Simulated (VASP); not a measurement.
These are PBE GGA, VASP's PBE PAW potentials (set 64) (plane waves; VASP) values and carry that method's errors.

VASP input:

### INCAR
```
SYSTEM = PbF2
PREC = Accurate; ENCUT = 400; LREAL = .FALSE.
LASPH = .TRUE.
EDIFF = 1E-6; NELM = 100; ALGO = Normal
LMAXMIX = 4
ISMEAR = 0; SIGMA = 0.01
GGA = PE
ISIF = 2
LWAVE = .FALSE.; LCHARG = .FALSE.
```

**POSCAR**
```
PbF2
1.0
  0.0000000000   2.9307370000   2.9307370000
  2.9307370000   0.0000000000   2.9307370000
  2.9307370000   2.9307370000   0.0000000000
Pb F
1 2
Cart
  0.0000000000   0.0000000000   0.0000000000
  4.3961055000   4.3961055000   4.3961055000
  1.4653685000   1.4653685000   1.4653685000
```

### KPOINTS
```
Regular mesh
0
G
 5 5 5
```

POTCAR, in this order: Pb_d F (PBE.64 set). Program: vasp_std.

Output

**OSZICAR**
```
       N       E                     dE             d eps       ncg     rms          rms(c)
DAV:   1     0.256015438166E+03    0.25602E+03   -0.13470E+04   386   0.150E+03
DAV:   2     0.719330744624E+01   -0.24882E+03   -0.23684E+03   408   0.411E+02
DAV:   3    -0.153909877320E+02   -0.22584E+02   -0.22309E+02   408   0.136E+02
DAV:   4    -0.160948493593E+02   -0.70386E+00   -0.70343E+00   386   0.250E+01
DAV:   5    -0.161178548739E+02   -0.23006E-01   -0.23005E-01   424   0.462E+00    0.757E+00
DAV:   6    -0.143382842300E+02    0.17796E+01   -0.89376E+00   472   0.257E+01    0.260E+00
DAV:   7    -0.143330666932E+02    0.52175E-02   -0.36877E-01   362   0.413E+00    0.157E+00
DAV:   8    -0.143282306989E+02    0.48360E-02   -0.88185E-02   360   0.380E+00    0.459E-01
DAV:   9    -0.143260074663E+02    0.22232E-02   -0.16028E-02   456   0.109E+00    0.940E-02
DAV:  10    -0.143270933742E+02   -0.10859E-02   -0.11723E-03   360   0.310E-01    0.240E-02
DAV:  11    -0.143271034449E+02   -0.10071E-04   -0.65204E-05   378   0.754E-02    0.786E-03
DAV:  12    -0.143271111624E+02   -0.77174E-05   -0.14167E-05   360   0.359E-02    0.401E-03
DAV:  13    -0.143271109773E+02    0.18510E-06   -0.20243E-06   312   0.169E-02
   1 F= -.14327111E+02 E0= -.14327111E+02  d E =-.225278E-12
```

### OUTCAR
```
------------------------ aborting loop because EDIFF is reached ----------------------------------------
  FORCE on cell =-STRESS in cart. coord.  units (eV):
  Direction    XX          YY          ZZ          XY          YZ          ZX
  --------------------------------------------------------------------------------------
  Total       -0.5505332     -0.5505332     -0.5505332      0.0000000      0.0000000      0.0000000
  in kB      -17.5199783    -17.5199783    -17.5199783      0.0000000      0.0000000      0.0000000
  external PRESSURE =     -17.5199783 kB  Pullay stress =       0.0000000 kB
  volume of cell :       50.35
      direct lattice vectors                 reciprocal lattice vectors
     0.000000000  2.930737000  2.930737000    -0.170605551  0.170605551  0.170605551
     2.930737000  0.000000000  2.930737000     0.170605551 -0.170605551  0.170605551
     2.930737000  2.930737000  0.000000000     0.170605551  0.170605551 -0.170605551
 POSITION                                       TOTAL-FORCE (eV/Angst)
 -----------------------------------------------------------------------------------
      0.00000      0.00000      0.00000         0.000000     -0.000000      0.000000
      4.39611      4.39611      4.39611        -0.000000     -0.000000     -0.000000
      1.46537      1.46537      1.46537         0.000000      0.000000      0.000000
 -----------------------------------------------------------------------------------
    total drift:                                0.000000      0.000000      0.000000
  FREE ENERGIE OF THE ION-ELECTRON SYSTEM (eV)
  ---------------------------------------------------
  free  energy   TOTEN  =       -14.3271109773 eV

  energy  without entropy=      -14.3271109773  energy(sigma->0) =      -14.32711098
```
(Selected blocks of OUTCAR.)

At this cut-off the stress carries a Pulay error, which pulls relaxed volumes low.

The structure is cubic (fluorite-type) PbF2 from a computed database's entry, with the cell rescaled, so the energy and stress aren't those of an equilibrium cell; how this phase stands against other phases isn't given here. The cell was not relaxed at this level. The run is one of a series of settings (AEXX removed, HFRCUT removed, ISYM removed, LHFCALC removed, PRECFOCK removed against the base run), some of them coarse on purpose.
